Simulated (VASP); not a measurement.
A periodic (110) film of SiC (zinc blende) under biaxial in-plane strain, normal axis and ions relaxed with LDA. Gaps from LDA in VASP (PAW), over mesh and path in the film cell's folded zone.

```csv
strain (%),gap (eV)
-1,1.170
+0,1.282
+1,1.205
```

Task: Take the slope on the side of compression and predict the gap at -3 %.

Result: The slope is 0.112 eV per cent, which gives 1.282 + (0.112)(-3) = 0.95 eV. The run gave 0.83 eV, -0.12 eV from the line, so the dependence isn't linear over this range; another valley or band may have taken over.

The compound is SiC in the zinc blende structure.
